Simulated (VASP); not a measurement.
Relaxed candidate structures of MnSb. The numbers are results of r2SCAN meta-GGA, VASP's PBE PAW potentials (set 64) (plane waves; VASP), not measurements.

Structure A:

```cif
data_MnSb
_chemical_formula_sum 'Mn1 Sb1'
_space_group_name_H-M_alt 'P 1'
_space_group_IT_number 1
_cell_length_a 3.49682
_cell_length_b 3.49682
_cell_length_c 3.49682
_cell_angle_alpha 90.000
_cell_angle_beta 90.000
_cell_angle_gamma 90.000
loop_
_space_group_symop_operation_xyz
  'x, y, z'
loop_
_atom_site_label
_atom_site_type_symbol
_atom_site_fract_x
_atom_site_fract_y
_atom_site_fract_z
_atom_site_occupancy
Mn1 Mn 0.00000 0.00000 0.00000 1
Sb1 Sb 0.50000 0.50000 0.50000 1
```
Starting moments (μB, in the order of the record's atoms Mn Sb): 4.1 -0.2.

Structure B:

```yaml
crystal:
  lattice:
    - [4.13967, 0.00000, 0.00000]
    - [-2.06984, 3.58506, 0.00000]
    - [0.00000, 0.00000, 5.75169]
  atoms:
    - { symbol: Mn, position: [0.00000, 0.00000, 0.00000], spin: 3.8 }
    - { symbol: Mn, position: [0.00000, 0.00000, 0.50000], spin: 3.8 }
    - { symbol: Sb, position: [0.33333, 0.66667, 0.25000], spin: -0.2 }
    - { symbol: Sb, position: [0.66667, 0.33333, 0.75000], spin: -0.2 }
```

Structure C:

```
MnSb
1.0
    4.71968     0.00000     0.00000
   -2.35984     4.08736     0.00000
    0.00000     0.00000     5.58704
Mn Sb
2 2
Cartesian
  0.00000   2.72491   5.23801
  2.35984   1.36245   2.44449
  0.00000   2.72491   2.44417
  2.35984   1.36245   5.23770
```
Starting moments (μB, in the order of the record's atoms Mn Mn Sb Sb): 4.1 4.1 -0.2 -0.2.

Structure D:

```yaml
crystal:
  lattice:
    - [0.00000, 2.81401, 2.81401]
    - [2.81401, 0.00000, 2.81401]
    - [2.81401, 2.81401, 0.00000]
  atoms:
    - { symbol: Mn, position: [0.00000, 0.00000, 0.00000], spin: 4.1 }
    - { symbol: Sb, position: [0.50000, 0.50000, 0.50000], spin: -0.2 }
```

Structure E:

```
MnSb
1.0
    0.00000     3.09665     3.09665
    3.09665     0.00000     3.09665
    3.09665     3.09665     0.00000
Mn Sb
1 1
Direct
  0.00000   0.00000   0.00000
  0.25000   0.25000   0.25000
```
Starting moments (μB, in the order of the record's atoms Mn Sb): 4.1 -0.3.

### Question
Rank them by energy per atom, lowest first.

### Answer
B (P6_3/mmc (194), 0 meV/atom), D (Fm-3m (225), 79 meV/atom), C (P6_3/mmc (194), 176 meV/atom), E (F-43m (216), 324 meV/atom), A (Pm-3m (221), 413 meV/atom)
